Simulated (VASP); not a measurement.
Data:

```
CELL_PARAMETERS angstrom
      4.48591     0.00000     0.00000
      0.00000     2.77239     0.00000
      0.00000     0.00000    24.67117
ATOMIC_POSITIONS crystal
  Re 0.25000 0.50000 0.37024
  Re 0.75000 0.00000 0.33780
  Re 0.25000 0.00000 0.46756
  Re 0.75000 0.50000 0.43512
  Re 0.25000 0.50000 0.56488
  Re 0.75000 0.00000 0.53244
  Re 0.25000 0.00000 0.66220
  Re 0.75000 0.50000 0.62976
```

All values below come from PBE GGA, VASP's PBE PAW potentials (set 64) (plane waves; VASP). Run with PREC = Normal, EDIFF = 1E-5, 400 eV cut-off, 6×10×1 Γ-centred mesh, first-order Methfessel-Paxton smearing of 0.10 eV, potentials Re.

Task: The ions are relaxed. Predict the relaxed structure.

Result: 
```
CELL_PARAMETERS angstrom
      4.48591     0.00000     0.00000
      0.00000     2.77239     0.00000
      0.00000     0.00000    24.67117
ATOMIC_POSITIONS crystal
  Re 0.25000 0.50000 0.37002
  Re 0.75000 0.00000 0.34289
  Re 0.25000 0.00000 0.46631
  Re 0.75000 0.50000 0.43503
  Re 0.25000 0.50000 0.56497
  Re 0.75000 0.00000 0.53369
  Re 0.25000 0.00000 0.65711
  Re 0.75000 0.50000 0.62998
```

Task: How much energy does the relaxation gain?

Result: The energy (σ→0) changes by -23.8 meV/atom, in 12 ionic steps.

The cell is a thin slab with vacuum, built from Re (hcp): (100) face. VASP warned that the highest band is occupied, so more bands are needed.
